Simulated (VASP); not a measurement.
Crystal: TaIn.

```xyz
2
Lattice="2.9527 0.0000 0.0000 -1.4764 2.5571 0.0000 0.0000 0.0000 5.4425" Properties=species:S:1:pos:R:3 pbc="T T T"
Ta    0.0000    0.0000    2.7212
In    0.0000    0.0000    0.0000
```

The cell was built by a generator and needn't be a form met in nature.

| Quantity | Value |
| --- | --- |
| Program | VASP 6.6.1 |
| Task | relaxation of cell and atoms |
| Functional | PBE |
| Potentials or basis | VASP PAW PBE potentials, release 64 (Ta_pv, In_d) |
| Cutoff | 520 eV |
| k mesh | 8 × 8 × 4 |
| Occupations | gaussian, width 0.15 eV |
| Spin | no spin polarisation |

At the start: pressure 13.1 GPa; volume 20.55 Å³/atom.

**Question.** Where does the relaxation end?

**Answer.** Over 5 steps the energy falls by 86.4 meV/atom and the volume is 22.58 Å³/atom (+9.9 %); space group P6/mmm (No. 191, to 0.05 Å).

Step by step:
```
step  energy change (eV)  largest force (eV/Å)  pressure (GPa)  volume (Å³)
   1              0.0000                0.0000           13.11        41.09
   2              0.0758                0.0000           -9.67        51.86
   3             -0.1721                0.0000           -0.41        45.41
   4             -0.1721                0.0000           -0.15        45.32
   5             -0.1728                0.0000            0.37        45.16
```

Final structure:
```xyz
2
Lattice="3.0115 0.0000 0.0000 -1.5058 2.6081 0.0000 0.0000 0.0000 5.7492" Properties=species:S:1:pos:R:3 pbc="T T T"
Ta    3.0115    0.0000    2.8746
In   -1.5058    2.6081    5.7492
```

The PBE cell relaxation behind this (2 atoms in its input) took 15 s of wall time on one MPI rank of Intel Xeon 6975P-C (Granite Rapids). Launch command: `mpirun -np 1 vasp_std > vasp.out`. The host was shared with other jobs.
